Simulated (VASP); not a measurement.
# SrTlI3 (perovskite type (invented)) (Pm-3m) in VASP: a series of runs, part 2 of 3

VASP 6.6.1. The steps go on from the part before.

**4. Single point, PBEsol**

This run uses another cell than the first one, of 49.11 Å³/atom.

The input, INCAR:

```
SYSTEM = SrTlI3
  ALGO = Normal
  EDIFF = 1E-7
  ENCUT = 520
  GGA = PS
  ISIF = 2
  ISMEAR = 0
  LASPH = .True.
  LCHARG = .False.
  LREAL = .False.
  LWAVE = .False.
  NBANDS = 30
  NELM = 80
  PREC = Accurate
  SIGMA = 0.01
```

The input, KPOINTS:

```
k-points
0
Gamma
  6 6 6
  0 0 0
```

The input, POSCAR:

```
SrTlI3
1.0
    6.2620206224      0.0000000000      0.0000000000
    0.0000000000      6.2620206224      0.0000000000
    0.0000000000      0.0000000000      6.2620206224
Tl Sr I
1 1 3
Direct
    0.0000000000      0.0000000000      0.0000000000
    0.5000000000      0.5000000000      0.5000000000
    0.5000000000      0.5000000000      0.0000000000
    0.5000000000      0.0000000000      0.5000000000
    0.0000000000      0.5000000000      0.5000000000
```

Potentials or basis: VASP PAW PBE potentials, release 64 (Tl_d, Sr_sv, I).

Run with:

```bash
$ cat potpaw_PBE.64/Tl_d/POTCAR potpaw_PBE.64/Sr_sv/POTCAR potpaw_PBE.64/I/POTCAR > POTCAR
$ mpirun -np 1 vasp_std > vasp.out
```

OUTCAR:

```text
SYSTEM = SrTlI3
   EDIFF = 1E-7
   ENCUT = 520
   GGA = PS
   ISIF = 2
   ISMEAR = 0
   LASPH = .True.
   LREAL = .False.
   NELM = 80
   PREC = Accurate

 ion  position               nearest neighbor table
   1  0.000  0.000  0.000-
   2  0.500  0.500  0.500-   3 3.13   4 3.13   5 3.13   3 3.13   4 3.13   5 3.13
   3  0.500  0.500  0.000-   2 3.13   2 3.13
   4  0.500  0.000  0.500-   2 3.13   2 3.13
   5  0.000  0.500  0.500-   2 3.13   2 3.13

  LATTYP: Found a simple cubic cell.
 ALAT       =     6.2620206224

  Lattice vectors:

 A1 = (   6.2620206224,   0.0000000000,   0.0000000000)
 A2 = (   0.0000000000,   6.2620206224,   0.0000000000)
 A3 = (   0.0000000000,   0.0000000000,   6.2620206224)

Analysis of symmetry for initial positions (statically):
=====================================================================
 Subroutine PRICEL returns:
 Original cell was already a primitive cell.

 Routine SETGRP: Setting up the symmetry group for a
 simple cubic supercell.

 Subroutine GETGRP returns: Found 48 space group operations
 (whereof 48 operations were pure point group operations)
 out of a pool of 48 trial point group operations.

The static configuration has the point symmetry O_h .

Analysis of symmetry for dynamics (positions and initial velocities):
=====================================================================
 Subroutine PRICEL returns:
 Original cell was already a primitive cell.

 Routine SETGRP: Setting up the symmetry group for a
 simple cubic supercell.

 Subroutine GETGRP returns: Found 48 space group operations
 (whereof 48 operations were pure point group operations)
 out of a pool of 48 trial point group operations.

The dynamic configuration has the point symmetry O_h .

 Subroutine INISYM returns: Found 48 space group operations
 (whereof 48 operations are pure point group operations),
 and found     1 'primitive' translations

----------------------------------------------------------------------------------------

                                     Primitive cell

  volume of cell :     245.5520

  direct lattice vectors                    reciprocal lattice vectors
     6.262020622  0.000000000  0.000000000     0.159692863  0.000000000  0.000000000
     0.000000000  6.262020622  0.000000000     0.000000000  0.159692863  0.000000000
     0.000000000  0.000000000  6.262020622     0.000000000  0.000000000  0.159692863

  length of vectors
     6.262020622  6.262020622  6.262020622     0.159692863  0.159692863  0.159692863

  position of ions in fractional coordinates (direct lattice)
     0.000000000  0.000000000  0.000000000
     0.500000000  0.500000000  0.500000000
     0.500000000  0.500000000  0.000000000
     0.500000000  0.000000000  0.500000000
     0.000000000  0.500000000  0.500000000

  ion indices of the primitive-cell ions
   primitive index   ion index
                 1           1
                 2           2
                 3           3
                 4           4
                 5           5

----------------------------------------------------------------------------------------

 KPOINTS: k-points

Automatic generation of k-mesh.
 Grid dimensions read from file:
 generate k-points for:    6    6    6

 Generating k-lattice:

  Cartesian coordinates                     Fractional coordinates (reciprocal lattice)
     0.026615477  0.000000000  0.000000000     0.166666667  0.000000000  0.000000000
     0.000000000  0.026615477  0.000000000     0.000000000  0.166666667  0.000000000
     0.000000000  0.000000000  0.026615477     0.000000000  0.000000000  0.166666667

  Length of vectors
     0.026615477  0.026615477  0.026615477

  Shift w.r.t. Gamma in fractional coordinates (k-lattice)
     0.000000000  0.000000000  0.000000000

 Subroutine IBZKPT returns following result:
 ===========================================

 Found     20 irreducible k-points:

 Following reciprocal coordinates:
            Coordinates               Weight
  0.000000  0.000000  0.000000      1.000000
  0.166667  0.000000  0.000000      6.000000
  0.333333  0.000000  0.000000      6.000000
  0.500000  0.000000  0.000000      3.000000
  0.166667  0.166667  0.000000     12.000000
  0.333333  0.166667  0.000000     24.000000
[... 12 lines left out ...]
  0.500000  0.500000  0.333333      6.000000
  0.500000  0.500000  0.500000      1.000000
   k-points           NKPTS =     20   k-points in BZ     NKDIM =     20   number of bands    NBANDS=     30
   number of dos      NEDOS =    301   number of ions     NIONS =      5
   total plane-waves  NPLWV = 110592
   dimension x,y,z NGX =    48 NGY =   48 NGZ =   48
   dimension x,y,z NGXF=    96 NGYF=   96 NGZF=   96
   ions per type =               1   1   3
   NGX,Y,Z   is equivalent  to a cutoff of  12.74, 12.74, 12.74 a.u.
   NGXF,Y,Z  is equivalent  to a cutoff of  25.49, 25.49, 25.49 a.u.
 SYSTEM =  SrTlI3
   PREC   = accura    normal or accurate (medium, high low for compatibility)
   ISTART =      0    job   : 0-new  1-cont  2-samecut
   ICHARG =      2    charge: 1-file 2-atom 10-const
   ISPIN  =      1    spin polarized calculation?
   LNONCOLLINEAR =      F non collinear calculations
   LSORBIT =      F    spin-orbit coupling
   LASPH  =      T    aspherical Exc in radial PAW
   ENCUT  =  520.0 eV  38.22 Ry    6.18 a.u.  11.64 11.64 11.64*2*pi/ulx,y,z
   NELM   =     80;   NELMIN=  2; NELMDL= -5     # of ELM steps
   EDIFF  = 0.1E-06   stopping-criterion for ELM
   LREAL  =      F    real-space projection
   EDIFFG = 0.1E-05   stopping-criterion for IOM
   NSW    =      0    number of steps for IOM
   IBRION =     -1    ionic relax: 0-MD 1-quasi-New 2-CG
   NFREE  =      0    steps in history (QN), initial steepest desc. (CG)
   ISIF   =      2    stress and relaxation
   ISYM   =      2    0-nonsym 1-usesym 2-fastsym
   POTIM  = 0.5000    time-step for ionic-motion
   TEBEG  =    0.0;   TEEND  =   0.0 temperature during run
   PSTRESS=    0.0 pullay stress
   NELECT =      44.0000    total number of electrons
   NUPDOWN=      -1.0000    fix difference up-down
   EMIN   =  10.00;   EMAX   =-10.00  energy-range for DOS
   EFERMI =   0.00;   METHOD = LEGACY
   ISMEAR =     0;   SIGMA  =   0.01  broadening in eV -4-tet -1-fermi 0-gaus
   EFERMI_NEDOS =   21; number of points for ismear=-14 and -15
   IALGO  =     38    algorithm
   IMIX   =      4    mixing-type and parameters
     AMIX     =   0.40;   BMIX     =  1.00
     AMIX_MAG =   1.60;   BMIX_MAG =  1.00
  volume/ion in A,a.u.               =      49.11       331.41
  Fermi-wavevector in a.u.,A,eV,Ry     =   0.922949  1.744121 11.589927  0.851836
  Thomas-Fermi vector in A             =   2.048532
   LORBIT       =      0    0 simple, 1 ext, 2 COOP (PROOUT), +10 PAW based schemes
   GGA     = PS    functional components
   LHFCALC =     F    Hartree Fock is set to
   AEXX    =    0.0000 exact exchange contribution
   IVDW    =     0    specifies the selected vdW correction
   LEPSILON=     F    determine dielectric tensor
   LRPA    =     F    only Hartree local field effects (RPA)
 non-spin polarized calculation
 Gauss-broadening in eV      SIGMA  =   0.01
  energy-cutoff  :      520.00
  volume of cell :      245.55
 maximum number of plane-waves:      6704
 NGX is ok and might be reduce to    48
   NGX = 23   NGY = 23   NGZ = 23

 number of electron      43.9999992 magnetization

 Free energy of the ion-electron system (eV)
  ---------------------------------------------------
  ext. energy  EPLUGINS =         0.00000000
  ---------------------------------------------------
  free energy    TOTEN  =       -15.04081150 eV

  energy without entropy =      -15.04081150  energy(sigma->0) =      -15.04081150

 E-fermi :   0.7572     XC(G=0):  -7.4680

 val. band max:        0.6519890189   @ k =   0.5000   0.5000   0.5000
 cond. band min:       3.1189892773   @ k =   0.5000   0.0000   0.0000
 fundamental gap:      2.4670002584
 Fermi energy:         0.7572186643

 k-point     1 :       0.0000    0.0000    0.0000
  band No.  band energies     occupation
      1     -33.0046      2.00000
      2     -15.1328      2.00000
      3     -15.1328      2.00000
      4     -15.1328      2.00000
      5     -10.5455      2.00000
      6     -10.3427      2.00000
[... 649 lines left out ...]
     29       7.1062      0.00000
     30       7.1062      0.00000

------------------------ aborting loop because EDIFF is reached ----------------------------------------

  FORCE on cell =-STRESS in cart. coord.  units (eV):
  Direction    XX          YY          ZZ          XY          YZ          ZX
  --------------------------------------------------------------------------------------
  -------------------------------------------------------------------------------------
  Total        0.0740711      0.0740711      0.0740711     -0.0000000     -0.0000000      0.0000000
  in kB        0.4832987      0.4832987      0.4832987     -0.0000000     -0.0000000      0.0000000
  external PRESSURE =       0.4832987 kB  Pullay stress =       0.0000000 kB

 VOLUME and BASIS-vectors are now :
 -----------------------------------------------------------------------------
  energy-cutoff  :      520.00
  volume of cell :      245.55
      direct lattice vectors                 reciprocal lattice vectors
     6.262020622  0.000000000  0.000000000     0.159692863  0.000000000  0.000000000
     0.000000000  6.262020622  0.000000000     0.000000000  0.159692863  0.000000000
     0.000000000  0.000000000  6.262020622     0.000000000  0.000000000  0.159692863

 POSITION                                       TOTAL-FORCE (eV/Angst)
 -----------------------------------------------------------------------------------
      0.00000      0.00000      0.00000         0.000000      0.000000      0.000000
      3.13101      3.13101      3.13101         0.000000      0.000000      0.000000
      3.13101      3.13101      0.00000         0.000000      0.000000      0.000000
      3.13101      0.00000      3.13101         0.000000      0.000000      0.000000
      0.00000      3.13101      3.13101         0.000000      0.000000      0.000000
 -----------------------------------------------------------------------------------
    total drift:                                0.000000     -0.000000     -0.000000

  FREE ENERGIE OF THE ION-ELECTRON SYSTEM (eV)
  ---------------------------------------------------
  free  energy   TOTEN  =       -15.0408114984 eV

  energy  without entropy=      -15.0408114984  energy(sigma->0) =      -15.04081150
```

OSZICAR:

```text
N       E                     dE             d eps       ncg     rms          rms(c)
DAV:   1     0.266890716135E+03    0.26689E+03   -0.18442E+04  1200   0.120E+03
DAV:   2     0.628048379330E+01   -0.26061E+03   -0.25291E+03  1510   0.241E+02
DAV:   3    -0.151722626737E+02   -0.21453E+02   -0.21360E+02  1754   0.613E+01
DAV:   4    -0.158391693691E+02   -0.66691E+00   -0.66426E+00  1710   0.107E+01
DAV:   5    -0.158731183653E+02   -0.33949E-01   -0.33947E-01  1694   0.153E+00    0.207E+01
DAV:   6    -0.153253926455E+02    0.54773E+00   -0.50764E-01  1264   0.273E+00    0.118E+01
DAV:   7    -0.150460864587E+02    0.27931E+00   -0.90246E-01  1306   0.323E+00    0.104E+00
DAV:   8    -0.150406262967E+02    0.54602E-02   -0.90288E-02  1430   0.113E+00    0.277E-01
DAV:   9    -0.150407251519E+02   -0.98855E-04   -0.31866E-03  1530   0.289E-01    0.229E-01
DAV:  10    -0.150406896534E+02    0.35499E-04   -0.12077E-03  1424   0.192E-01    0.808E-02
DAV:  11    -0.150407806595E+02   -0.91006E-04   -0.18477E-03  1310   0.214E-01    0.638E-02
DAV:  12    -0.150408084218E+02   -0.27762E-04   -0.21006E-04  1428   0.657E-02    0.153E-02
DAV:  13    -0.150408101622E+02   -0.17404E-05   -0.12296E-05  1728   0.146E-02    0.125E-02
DAV:  14    -0.150408114385E+02   -0.12763E-05   -0.36467E-06  1380   0.103E-02    0.127E-02
DAV:  15    -0.150408114984E+02   -0.59908E-07   -0.89752E-07  1428   0.564E-03
   1 F= -.15040811E+02 E0= -.15040811E+02  d E =-.758391E-52
```

stdout:

```text
POSCAR found type information on POSCAR TlSrI
 POSCAR found :  3 types and       5 ions
 scaLAPACK will be used
 -----------------------------------------------------------------------------
|                                                                             |
|                                                                             |
|     You enforced a specific xc type in the INCAR file but a different       |
|     I HOPE YOU KNOW WHAT YOU ARE DOING!                                     |
|                                                                             |
 -----------------------------------------------------------------------------

 LDA part: xc-table for (Slater+PW92), standard interpolation
 POSCAR, INCAR and KPOINTS ok, starting setup
 FFT: planning ... GRIDC
 FFT: planning ... GRID_SOFT
 FFT: planning ... GRID
 WAVECAR not read
 entering main loop
```

It took 2.6 min on 1 thread of Intel Xeon Platinum 8559C (Emerald Rapids), shared host; peak memory 0.41 GiB.

Results:

- Free energy: -15.0408 eV
- Pressure: 0.0 GPa
- Band gap on the k mesh: 2.47 eV (least direct gap 2.81 eV)

Levels at points of the mesh, in eV from the valence-band top:
| k point | band 19 | band 20 | band 21 | band 22 | band 23 | band 24 | band 25 | band 26 |
| --- | --- | --- | --- | --- | --- | --- | --- | --- |
| (0.00, 0.00, 0.00) | -0.58 | -0.31 | -0.31 | -0.31 | 3.66 | 3.66 | 3.66 | 4.03 |
| (0.50, 0.00, 0.00) | -0.85 | -0.71 | -0.36 | -0.36 | 2.47 | 3.25 | 3.25 | 4.13 |
| (0.50, 0.50, 0.00) | -1.03 | -0.94 | -0.94 | 0.00 | 2.80 | 3.19 | 3.19 | 5.47 |
| (0.50, 0.50, 0.50) | -1.44 | 0.00 | 0.00 | 0.00 | 3.61 | 3.61 | 3.61 | 5.74 |

Caveat: the PAW data sets were made with another functional, which shifts forces and pressure a little; spin-orbit coupling is left out, which moves the levels of the heavy elements.

**5. Single point, RPBE**

This run uses another cell than the first one, of 49.11 Å³/atom.

The input, INCAR:

```
SYSTEM = SrTlI3
PREC = Accurate
ENCUT = 520
EDIFF = 1E-6
ISMEAR = 0
SIGMA = 0.01
LREAL = .False.
LASPH = .True.
NELM = 80
ALGO = Normal
ISIF = 2
LWAVE = .False.
LCHARG = .True.
GGA = RP
LELF = .True.
LVHAR = .True.
NBANDS = 30
```

The input, KPOINTS:

```
Automatic mesh
0
Gamma
  6 6 6
  0 0 0
```

POSCAR is that of step 4.

Run with:

```bash
$ cat potpaw_PBE.64/Tl_d/POTCAR potpaw_PBE.64/Sr_sv/POTCAR potpaw_PBE.64/I/POTCAR > POTCAR
$ mpirun -np 1 vasp_std > vasp.out
```

It took 2.5 min on 1 thread of Intel Xeon Platinum 8559C (Emerald Rapids), shared host; peak memory 0.41 GiB.

It converged, with:

```
Free energy            : -13.1479 eV
Pressure               : 2.3 GPa
Band gap on the k mesh : 2.71 eV (least direct gap 3.00 eV)
```

Levels at points of the mesh, in eV from the valence-band top:
```csv
k point,band 18,band 19,band 20,band 21,band 22,band 23,band 24,band 25,band 26,band 27
"(0.00, 0.00, 0.00)",-0.56,-0.56,-0.30,-0.30,-0.30,3.79,3.79,3.79,4.27,4.27
"(0.50, 0.00, 0.00)",-0.97,-0.81,-0.67,-0.35,-0.35,2.71,3.42,3.42,4.36,5.59
"(0.50, 0.50, 0.00)",-0.97,-0.97,-0.90,-0.90,0.00,3.00,3.36,3.36,5.66,5.66
"(0.50, 0.50, 0.50)",-1.40,-1.40,0.00,0.00,0.00,3.76,3.76,3.76,6.07,6.07
```

Caveat: the PAW data sets were made with another functional, which shifts forces and pressure a little; spin-orbit coupling is left out, which moves the levels of the heavy elements. A k mesh can miss the band edges.

(Continued in part 3 of 3.)
